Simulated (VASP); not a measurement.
Calculation: PBE GGA, VASP's PBE PAW potentials (set 64) (plane waves; VASP).

Input for VASP

File KPOINTS:
```
Automatic mesh
0
Gamma
10 10 6
0 0 0
```

### INCAR
```
! general
SYSTEM   =  W2C
PREC     =  Accurate
ENCUT    =  400
LREAL    =  .FALSE.
LASPH    =  .TRUE.

! electronic loop
EDIFF    =  1E-6
NELM     =  100
ALGO     =  Normal
LMAXMIX  =  6

! smearing
ISMEAR   =  0
SIGMA    =  0.1

! functional
GGA      =  PE

! ions
ISIF     =  2

! output
LWAVE    =  .FALSE.
LCHARG   =  .FALSE.
```

POSCAR:
```
W2C
1
    3.1016720000     0.0000000000     0.0000000000
   -1.5508360000     2.6861260000     0.0000000000
    0.0000000000     0.0000000000     4.7266180000
W C
2 1
Direct
  0.3333330000   0.6666670000   0.7463300000
  0.6666670000   0.3333330000   0.2536700000
  0.0000000000   0.0000000000   0.0000000000
```

POTCAR, in this order: W_sv C (PBE.64 set). Program: vasp_std.

What VASP printed:

**OSZICAR**
```
       N       E                     dE             d eps       ncg     rms          rms(c)
DAV:   1     0.296789146516E+03    0.29679E+03   -0.17117E+04  2928   0.155E+03
DAV:   2    -0.247514562001E+02   -0.32154E+03   -0.31244E+03  3092   0.472E+02
DAV:   3    -0.384335893908E+02   -0.13682E+02   -0.13031E+02  3520   0.916E+01
DAV:   4    -0.387946625692E+02   -0.36107E+00   -0.35247E+00  3520   0.133E+01
DAV:   5    -0.388030161886E+02   -0.83536E-02   -0.83445E-02  3552   0.178E+00    0.353E+01
DAV:   6    -0.351971134745E+02    0.36059E+01   -0.22909E+01  3604   0.300E+01    0.115E+01
DAV:   7    -0.349685013002E+02    0.22861E+00   -0.13376E+00  3368   0.858E+00    0.522E+00
DAV:   8    -0.349380084670E+02    0.30493E-01   -0.13147E-01  3288   0.285E+00    0.617E-01
DAV:   9    -0.349339723315E+02    0.40361E-02   -0.25921E-02  3488   0.126E+00    0.203E-01
DAV:  10    -0.349335875363E+02    0.38480E-03   -0.56653E-03  3720   0.605E-01    0.679E-02
DAV:  11    -0.349335228360E+02    0.64700E-04   -0.89035E-04  3328   0.178E-01    0.426E-02
DAV:  12    -0.349335127811E+02    0.10055E-04   -0.59798E-05  3296   0.526E-02    0.756E-03
DAV:  13    -0.349335126486E+02    0.13249E-06   -0.11301E-05  2828   0.186E-02    0.477E-03
DAV:  14    -0.349335123771E+02    0.27150E-06   -0.10746E-06  1788   0.761E-03
   1 F= -.34933512E+02 E0= -.34926776E+02  d E =-.134732E-01
```

### OUTCAR
```
------------------------ aborting loop because EDIFF is reached ----------------------------------------
  FORCE on cell =-STRESS in cart. coord.  units (eV):
  Direction    XX          YY          ZZ          XY          YZ          ZX
  --------------------------------------------------------------------------------------
  Total       -2.7864378     -2.7864363     -2.6657252     -0.0000000      0.0000000      0.0000000
  in kB     -113.3671393   -113.3670763   -108.4559046     -0.0000000      0.0000000      0.0000000
  external PRESSURE =    -111.7300401 kB  Pullay stress =       0.0000000 kB
  volume of cell :       39.38
      direct lattice vectors                 reciprocal lattice vectors
     3.101672000  0.000000000  0.000000000     0.322406754  0.186141678  0.000000000
    -1.550836000  2.686126000  0.000000000     0.000000000  0.372283355  0.000000000
     0.000000000  0.000000000  4.726618000     0.000000000  0.000000000  0.211567764
  FREE ENERGIE OF THE ION-ELECTRON SYSTEM (eV)
  ---------------------------------------------------
  free  energy   TOTEN  =       -34.9335123771 eV

  energy  without entropy=      -34.9200392205  energy(sigma->0) =      -34.92677580
```
(Selected blocks of OUTCAR.)

At this cut-off the stress carries a Pulay error, which pulls relaxed volumes low.

The structure comes from a computed database's W2C entry; how it stands against other phases isn't given here. The cell was not relaxed at this level.
